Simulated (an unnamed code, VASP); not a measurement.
# SiTe2 in two plane-wave programs, part 2 of 2

Wanted: the spread between two codes on one cell, functional and k mesh. The cell is taken from a series of runs on this material, whose earlier steps may have relaxed, scaled, displaced or heated it; both programs get it as it stands.

VASP 6.6.1 and the unnamed code.

So far: The starting structure; the unnamed code: zone-centre phonons, LDA.

## Step 3: VASP: zone-centre phonons, LDA

Level of this step: LDA; plane waves and PAW (Si, Te) (VASP).

The same cell, functional (in two slightly different forms), mesh and smearing now go to VASP, with its own data sets.

Lines of VASP's logs that name or quote its potential files are left out.

Contents of INCAR:

```
SYSTEM = SiTe2
PREC = Accurate
ENCUT = 500
EDIFF = 1E-08
NELM = 120
ISMEAR = 1
SIGMA = 0.15
LREAL = .FALSE.
ALGO = Normal
GGA = PW92
NBANDS = 14
LORBIT = 11
LWAVE = .FALSE.
LCHARG = .FALSE.
ISIF = 2
IBRION = 8
LASPH = .TRUE.
GGA_COMPAT = .FALSE.
NELMDL = -8
KPAR = 2
```

Contents of POSCAR:

```
SiTe2
1.0
    3.7138829999      0.0000000000      0.0000000000
   -1.8569415000      3.2163170246      0.0000000000
    0.0000000000      0.0000000000     30.4240000000
Si Te
1 2
Direct
    0.0000000000      0.0000000000      0.3286878780
    0.3333333333      0.6666666667      0.3816221791
    0.6666666667      0.3333333333      0.2757535769
```

Contents of KPOINTS:

```
Automatic mesh
0
Gamma
18 18 1
0 0 0
```

Potentials, in the order of the species: Si and Te (LDA family, release 64).

Command:

```console
$ mpirun -np 2 vasp_std
```

Numbers of over 12 decimals in the logs are rounded to 6 here.

Log:

```text
[banner, memory and clock lines left out]
running    2 mpi-ranks, on    1 nodes
 distrk:  each k-point on    1 cores,    2 groups
 distr:  one band on    1 cores,    1 groups

 POSCAR found type information on POSCAR SiTe
 POSCAR found :  2 types and       3 ions
|                                                                             |
|               ----> ADVICE to this user running VASP <----                  |
|                                                                             |
|     You enforced a specific xc type in the INCAR file but a different       |
|     [... a line on the potential file left out ...]
|     I HOPE YOU KNOW WHAT YOU ARE DOING!                                     |
|                                                                             |

 LDA part: xc-table for (Slater(with rela. corr.)+PW92), standard interpolation
 POSCAR, INCAR and KPOINTS ok, starting setup
 FFT: planning ... GRIDC
 FFT: planning ... GRID_SOFT
 FFT: planning ... GRID
 WAVECAR not read
 entering main loop
       N       E                     dE             d eps       ncg     rms          rms(c)
DAV:   1     0.105398866742E+03    0.10540E+03   -0.42650E+03  1036   0.732E+02
DAV:   2    -0.271433861041E+01   -0.10811E+03   -0.10058E+03  1754   0.124E+02
DAV:   3    -0.131284228205E+02   -0.10414E+02   -0.10244E+02  1418   0.493E+01
DAV:   4    -0.134492076975E+02   -0.32078E+00   -0.31924E+00  1392   0.107E+01
DAV:   5    -0.134631148267E+02   -0.13907E-01   -0.13906E-01  1722   0.235E+00
DAV:   6    -0.134632381542E+02   -0.12333E-03   -0.12333E-03  1512   0.197E-01
DAV:   7    -0.134632446748E+02   -0.65206E-05   -0.65201E-05  1702   0.386E-02
DAV:   8    -0.134632448001E+02   -0.12523E-06   -0.12521E-06  1564   0.418E-03    0.977E+00
DAV:   9    -0.133536374568E+02    0.10961E+00   -0.93530E-02  1342   0.207E+00    0.531E+00
DAV:  10    -0.133209698879E+02    0.32668E-01   -0.72759E-02  1378   0.153E+00    0.529E-01
DAV:  11    -0.133203775078E+02    0.59238E-03   -0.80086E-03  1354   0.580E-01    0.287E-01
DAV:  12    -0.133204064064E+02   -0.28899E-04   -0.84390E-04  1684   0.171E-01    0.161E-01
DAV:  13    -0.133206491834E+02   -0.24278E-03   -0.41806E-04  1264   0.107E-01    0.940E-02
DAV:  14    -0.133206702561E+02   -0.21073E-04   -0.54921E-05  1276   0.488E-02    0.251E-02
[...]
DAV:  21    -0.133213603588E+02   -0.69599E-05   -0.16009E-07  1378   0.116E-03    0.768E-04
DAV:  22    -0.133213631335E+02   -0.27747E-05   -0.64210E-08  1354   0.717E-04    0.441E-04
DAV:  23    -0.133213653657E+02   -0.22322E-05   -0.41060E-08  1340   0.602E-04    0.262E-04
DAV:  24    -0.133213662073E+02   -0.84159E-06   -0.81643E-09  1198   0.319E-04    0.187E-04
DAV:  25    -0.133213666587E+02   -0.45147E-06   -0.35903E-09  1084   0.211E-04    0.250E-04
DAV:  26    -0.133213667468E+02   -0.88087E-07    0.17851E-10  1088   0.965E-05    0.164E-04
DAV:  27    -0.133213668041E+02   -0.57235E-07    0.14390E-10   896   0.795E-05    0.442E-05
DAV:  28    -0.133213668122E+02   -0.81001E-08    0.53078E-10  1076   0.348E-05
   1 F= -.13321367E+02 E0= -.13321632E+02  d E =0.795903E-03
 Linear response reoptimize wavefunctions to high precision
DAV:   1    -0.133213668202E+02   -0.80727E-08    0.57535E-10   842   0.214E-05
DAV:   2    -0.133213668202E+02    0.51841E-10    0.60280E-10  1088   0.103E-05
 Linear response DOF=           4
 Linear response progress:
  Degree of freedom:   1/  4
       N       E                     dE             d eps       ncg     rms          rms(c)
RMM:   1    -0.196758219127E-01   -0.19676E-01    0.95004E-03  6216   0.874E-01
RMM:   2    -0.170216258513E-01    0.26542E-02   -0.15105E-03  4098   0.221E-01    0.103E-01
RMM:   3    -0.170601326262E-01   -0.38507E-04   -0.86344E-05  4123   0.566E-02    0.569E-02
RMM:   4    -0.171502344648E-01   -0.90102E-04   -0.37127E-05  4095   0.307E-02    0.567E-03
RMM:   5    -0.171399018145E-01    0.10333E-04   -0.17163E-06  4375   0.809E-03    0.249E-03
RMM:   6    -0.171319350713E-01    0.79667E-05   -0.17590E-07  4491   0.230E-03    0.102E-03
RMM:   7    -0.171324918357E-01   -0.55676E-06   -0.11088E-08  4402   0.720E-04    0.247E-04
RMM:   8    -0.171330538738E-01   -0.56204E-06   -0.10457E-08  4642   0.214E-04    0.616E-05
RMM:   9    -0.171330796118E-01   -0.25738E-07   -0.39397E-09  4478   0.768E-05    0.417E-05
RMM:  10    -0.171330977614E-01   -0.18150E-07   -0.31588E-09  4752   0.292E-05    0.399E-06
RMM:  11    -0.171330988019E-01   -0.10405E-08   -0.80704E-10  4614   0.108E-05    0.277E-06
 first order change of Fermi-energy  -0.12323E-03
 force on displaced ion       1 direction 1 :  -3.997   0.000   0.000
 Linear response progress:
  Degree of freedom:   2/  4
       N       E                     dE             d eps       ncg     rms          rms(c)
RMM:   1    -0.362838325017E-01   -0.36284E-01    0.35937E-02  2679   0.102E+00
RMM:   2    -0.313674753335E-01    0.49164E-02   -0.27717E-03  1666   0.317E-01    0.172E-01
RMM:   3    -0.313288545041E-01    0.38621E-04   -0.16973E-04  1805   0.814E-02    0.815E-02
RMM:   4    -0.313177765406E-01    0.11078E-04   -0.60356E-05  1708   0.373E-02    0.257E-02
RMM:   5    -0.313184323883E-01   -0.65585E-06   -0.72060E-06  1837   0.124E-02    0.910E-03
RMM:   6    -0.313260712914E-01   -0.76389E-05   -0.80232E-07  1817   0.522E-03    0.257E-03
RMM:   7    -0.313262923130E-01   -0.22102E-06   -0.15731E-07  1846   0.191E-03    0.626E-04
RMM:   8    -0.313264602663E-01   -0.16795E-06   -0.13101E-08  1887   0.572E-04    0.363E-04
RMM:   9    -0.313266205782E-01   -0.16031E-06   -0.21199E-08  1908   0.461E-04    0.113E-04
RMM:  10    -0.313266201857E-01    0.39241E-09    0.43461E-09  1912   0.888E-05    0.480E-05
 first order change of Fermi-energy   0.32430E-03
 force on displaced ion       1 direction 3 :  -0.000  -0.000  -8.631
 Linear response progress:
  Degree of freedom:   3/  4
       N       E                     dE             d eps       ncg     rms          rms(c)
RMM:   1    -0.419345426329E-01   -0.41935E-01    0.30027E-02 11100   0.106E+00
RMM:   2    -0.413099549700E-01    0.62459E-03   -0.21199E-03  7420   0.286E-01    0.710E-02
RMM:   3    -0.413613102489E-01   -0.51355E-04   -0.13288E-04  7544   0.696E-02    0.512E-02
RMM:   4    -0.414224763973E-01   -0.61166E-04   -0.20842E-05  7681   0.271E-02    0.147E-02
RMM:   5    -0.414472725993E-01   -0.24796E-04   -0.18267E-06  7937   0.880E-03    0.344E-03
RMM:   6    -0.414441668086E-01    0.31058E-05   -0.24218E-07  8175   0.263E-03    0.572E-04
RMM:   7    -0.414432723580E-01    0.89445E-06   -0.60855E-08  8498   0.749E-04    0.258E-04
RMM:   8    -0.414436322064E-01   -0.35985E-06   -0.12742E-08  8383   0.314E-04    0.651E-05
RMM:   9    -0.414437295576E-01   -0.97351E-07    0.40077E-08  8521   0.110E-04    0.239E-05
RMM:  10    -0.414436984810E-01    0.31077E-07    0.21001E-08  8574   0.424E-05    0.737E-06
RMM:  11    -0.414437100137E-01   -0.11533E-07    0.18245E-09  8581   0.154E-05    0.350E-06
RMM:  12    -0.414437155429E-01   -0.55293E-08    0.30450E-09  8606   0.692E-06    0.107E-06
 first order change of Fermi-energy   0.18117E-04
 force on displaced ion       2 direction 1 :  -2.685   0.003   0.003
 Linear response progress:
  Degree of freedom:   4/  4
       N       E                     dE             d eps       ncg     rms          rms(c)
RMM:   1    -0.839143325932E-01   -0.83914E-01    0.43258E-02  2499   0.113E+00
RMM:   2    -0.821331408624E-01    0.17812E-02   -0.28765E-03  1689   0.328E-01    0.101E-01
RMM:   3    -0.820344587459E-01    0.98682E-04   -0.23349E-04  1770   0.859E-02    0.740E-02
RMM:   4    -0.819735268879E-01    0.60932E-04   -0.45797E-05  1744   0.334E-02    0.383E-02
RMM:   5    -0.819488252341E-01    0.24702E-04   -0.19154E-05  1800   0.203E-02    0.989E-03
RMM:   6    -0.819480540478E-01    0.77119E-06   -0.10896E-06  1792   0.637E-03    0.732E-03
RMM:   7    -0.819488500482E-01   -0.79600E-06   -0.40745E-07  1864   0.257E-03    0.138E-03
RMM:   8    -0.819502259720E-01   -0.13759E-05   -0.35572E-08  1842   0.863E-04    0.144E-03
RMM:   9    -0.819532128308E-01   -0.29869E-05   -0.13595E-07  1882   0.121E-03    0.720E-04
RMM:  10    -0.819533032480E-01   -0.90417E-07   -0.10383E-08  1909   0.254E-04    0.325E-04
RMM:  11    -0.819552110983E-01   -0.19079E-05   -0.62895E-08  1908   0.634E-04    0.304E-04
RMM:  12    -0.819557002774E-01   -0.48918E-06   -0.13951E-08  2021   0.252E-04    0.225E-04
RMM:  13    -0.819558119323E-01   -0.11165E-06   -0.54104E-08  2021   0.244E-04    0.278E-05
RMM:  14    -0.819559062170E-01   -0.94285E-07   -0.57973E-08  2062   0.146E-04    0.802E-05
RMM:  15    -0.819559384968E-01   -0.32280E-07   -0.85375E-08  2020   0.103E-04    0.426E-05
RMM:  16    -0.819559630412E-01   -0.24544E-07   -0.47526E-08  2036   0.385E-05    0.125E-05
RMM:  17    -0.819559938217E-01   -0.30780E-07    0.13945E-08  2022   0.387E-05    0.832E-06
RMM:  18    -0.819560034669E-01   -0.96452E-08    0.84524E-09  1944   0.153E-05    0.118E-05
 first order change of Fermi-energy   0.12205E+01
 force on displaced ion       2 direction 3 :   0.000  -0.000  -7.488
 Linear response finished
```

Parts of OUTCAR (step 3):

```text
ion  position               nearest neighbor table
   1  0.000  0.000  0.329-   3 2.68   2 2.68   3 2.68   2 2.68   3 2.68   2 2.68
   2  0.333  0.667  0.382-   1 2.68   1 2.68   1 2.68
   3  0.667  0.333  0.276-   1 2.68   1 2.68   1 2.68

  LATTYP: Found a hexagonal cell.
 ALAT       =     3.7138829999
 C/A-ratio  =     8.1919651214

 Subroutine GETGRP returns: Found 12 space group operations
 (whereof  6 operations were pure point group operations)

The static configuration has the point symmetry C_3v.
 The point group associated with its full space group is D_3d.

 Found     37 irreducible k-points:

   k-points           NKPTS =     37   k-points in BZ     NKDIM =     37   number of bands    NBANDS=     14

   dimension x,y,z NGX =    28 NGY =   28 NGZ =  224
   dimension x,y,z NGXF=    56 NGYF=   56 NGZF=  448

   ENCUT  =  500.0 eV  36.75 Ry    6.06 a.u.   6.77  6.77 55.47*2*pi/ulx,y,z

   NELECT =      16.0000    total number of electrons

 k-points in reciprocal lattice and weights: Automatic mesh
   0.00000000  0.00000000  0.00000000       0.003
   0.05555556  0.00000000  0.00000000       0.019
   0.11111111  0.00000000  0.00000000       0.019
   0.16666667  0.00000000  0.00000000       0.019
   0.22222222 -0.00000000  0.00000000       0.019
   0.27777778  0.00000000  0.00000000       0.019
   0.33333333  0.00000000  0.00000000       0.019
   0.38888889  0.00000000  0.00000000       0.019
   0.44444444 -0.00000000  0.00000000       0.019
[...]
0.33333333  0.27777778  0.00000000       0.037
   0.33333333  0.33333333  0.00000000       0.006

 average (electrostatic) potential at core
       1 -94.0992       2 -97.5153       3 -97.5153

  Total        0.0775800      0.0775800      0.1135667     -0.0000000      0.0000000      0.0000000
  in kB        0.3420244      0.3420244      0.5006777     -0.0000000      0.0000000      0.0000000
  external PRESSURE =       0.3949089 kB  Pullay stress =       0.0000000 kB

  energy-cutoff  :      500.00
  volume of cell :      363.42
      direct lattice vectors                 reciprocal lattice vectors
     3.713883000  0.000000000  0.000000000     0.269259963  0.155457312  0.000000000
    -1.856941500  3.216317025  0.000000000     0.000000000  0.310914625  0.000000000
     0.000000000  0.000000000 30.424000000     0.000000000  0.000000000  0.032868788

 POSITION                                       TOTAL-FORCE (eV/Angst)
 -----------------------------------------------------------------------------------
      0.00000      0.00000     10.00000         0.000000      0.000000     -0.000000
     -0.00000      2.14421     11.61047         0.000000      0.000000      0.036517
      1.85694      1.07211      8.38953        -0.000000     -0.000000     -0.036517
 -----------------------------------------------------------------------------------
    total drift:                               -0.000000      0.000000      0.000001

 Eigenvectors and eigenvalues of the dynamical matrix
 ----------------------------------------------------

   1 f  =    9.131242 THz    57.373284 2PiTHz  304.585440 cm-1    37.763765 meV
             X         Y         Z           dx          dy          dz
      0.000000  0.000000 10.000000     0.000000   -0.000000    0.949119
     -0.000000  2.144211 11.610473    -0.000000    0.000000   -0.222680
      1.856942  1.072106  8.389527    -0.000000    0.000000   -0.222680

   2 f  =    6.215168 THz    39.051053 2PiTHz  207.315693 cm-1    25.703858 meV
             X         Y         Z           dx          dy          dz
      0.000000  0.000000 10.000000     0.647514   -0.693609   -0.000000
     -0.000000  2.144211 11.610473    -0.152308    0.163150   -0.000000
      1.856942  1.072106  8.389527    -0.152308    0.163150    0.000000

   3 f  =    6.215168 THz    39.051053 2PiTHz  207.315693 cm-1    25.703858 meV
             X         Y         Z           dx          dy          dz
      0.000000  0.000000 10.000000    -0.693609   -0.647514   -0.000000
     -0.000000  2.144211 11.610473     0.163150    0.152308    0.000000
      1.856942  1.072106  8.389527     0.163150    0.152308   -0.000000

   4 f  =    4.518536 THz    28.390800 2PiTHz  150.722141 cm-1    18.687155 meV
             X         Y         Z           dx          dy          dz
      0.000000  0.000000 10.000000    -0.000000   -0.000000    0.000000
     -0.000000  2.144211 11.610473     0.000000    0.000000   -0.707107
      1.856942  1.072106  8.389527    -0.000000   -0.000000    0.707107

   5 f  =    2.536846 THz    15.939474 2PiTHz   84.620078 cm-1    10.491548 meV
             X         Y         Z           dx          dy          dz
      0.000000  0.000000 10.000000    -0.000000    0.000000    0.000000
     -0.000000  2.144211 11.610473     0.482538   -0.516872    0.000000
      1.856942  1.072106  8.389527    -0.482538    0.516872    0.000000

   6 f  =    2.536846 THz    15.939474 2PiTHz   84.620078 cm-1    10.491548 meV
             X         Y         Z           dx          dy          dz
      0.000000  0.000000 10.000000    -0.000000    0.000000   -0.000000
     -0.000000  2.144211 11.610473     0.516872    0.482538   -0.000000
      1.856942  1.072106  8.389527    -0.516872   -0.482538   -0.000000

   7 f/i=    0.000499 THz     0.003135 2PiTHz    0.016645 cm-1     0.002064 meV
             X         Y         Z           dx          dy          dz
      0.000000  0.000000 10.000000     0.000000    0.000000    0.314918
     -0.000000  2.144211 11.610473     0.000000    0.000000    0.671128
      1.856942  1.072106  8.389527     0.000000    0.000000    0.671128

   8 f/i=    0.005100 THz     0.032047 2PiTHz    0.170134 cm-1     0.021094 meV
             X         Y         Z           dx          dy          dz
      0.000000  0.000000 10.000000    -0.287298    0.130735    0.000000
     -0.000000  2.144211 11.610473    -0.610701    0.277900    0.000000
      1.856942  1.072106  8.389527    -0.610701    0.277900    0.000000

   9 f/i=    0.005100 THz     0.032047 2PiTHz    0.170134 cm-1     0.021094 meV
             X         Y         Z           dx          dy          dz
      0.000000  0.000000 10.000000    -0.130735   -0.287298    0.000000
     -0.000000  2.144211 11.610473    -0.277900   -0.610701    0.000000
      1.856942  1.072106  8.389527    -0.277900   -0.610701    0.000000

 ELASTIC MODULI CONTR FROM IONIC RELAXATION (kBar)
 Direction    XX          YY          ZZ          XY          YZ          ZX
 --------------------------------------------------------------------------------
 XX         -34.3451     -2.0937    -66.5034      0.0000     23.6647     -0.0000
 YY          -2.0937    -34.3451    -66.5034      0.0000    -23.6647      0.0000
 ZZ         -66.5034    -66.5034   -242.7470      0.0000      0.0000      0.0000
 XY           0.0000      0.0000      0.0000    -16.1257      0.0000     39.2427
 YZ          23.6647    -23.6647      0.0000      0.0000    -34.7284      0.0000
 ZX          -0.0000      0.0000      0.0000     39.2427      0.0000    -95.4993
 --------------------------------------------------------------------------------
```

## Step 4: Side by side

Known differences besides the potentials themselves: the unnamed code cuts the interaction across the vacuum, VASP repeats the sheet without a dipole correction; the data sets hold 36 valence electrons in the unnamed code (on its default PAW (the set named soft_2) files) and 16 in VASP; the cutoff is 420 eV in the unnamed code and 500 eV in VASP; VASP's log shows a relativistic correction to its local exchange, the unnamed code's none. Total energies have different zeros and are not compared.

The two programs side by side:

| quantity | unnamed code | VASP | difference |
| --- | --- | --- | --- |
| optical mode 1 to 2 (cm⁻¹) | 84.0 | 84.6 | -0.76 % |
| optical mode 3 (cm⁻¹) | 149.8 | 150.7 | -0.61 % |
| optical mode 4 to 5 (cm⁻¹) | 204.1 | 207.3 | -1.55 % |
| optical mode 6 (cm⁻¹) | 301.5 | 304.6 | -1.01 % |

Modes are paired by rising frequency, not by their patterns, so a pair may set unlike modes beside each other; they are those without the splitting of longitudinal modes. Where the cell holds vacuum, a pressure given here is an average over it and none of the material.

## Step 5: Summary of results

```yaml
r_m_s_difference_of_the_optical_zone_centre_modes_each_program_s_sorted_by_frequency_zone_centre_phonons_lda: 2.3 cm⁻¹
difference_in_optical_mode_4_to_5_zone_centre_phonons_lda: -1.6 %
```

In words: The r.m.s. difference of the optical zone-centre modes, each program's sorted by frequency is 2.3 cm⁻¹ (zone-centre phonons, LDA). The data sets hold unlike numbers of valence electrons (36 in the unnamed code and 16 in VASP), so part of the differences may come from the potentials. Among the rows given in per cent, the largest difference of the zone-centre phonons, LDA pair is in optical mode 4 to 5, -1.6 %. How closely two codes agree says nothing of how well the functional describes the real material.

[Lines on the potential files, build, host, timing and source positions are cut from VASP's logs without a mark.]

[Logs are printed without paths, hosts, clocks, repeated set-up lines and the standing remarks that a program may print on its own settings, such as how far it seeks lower states.]

[Hosts, paths, dates, database ids (printed as entryN), source tags and the programs' standing remarks are cut or masked in the printed files.]

[VASP runs that did not converge can be left out without a line of their own.]
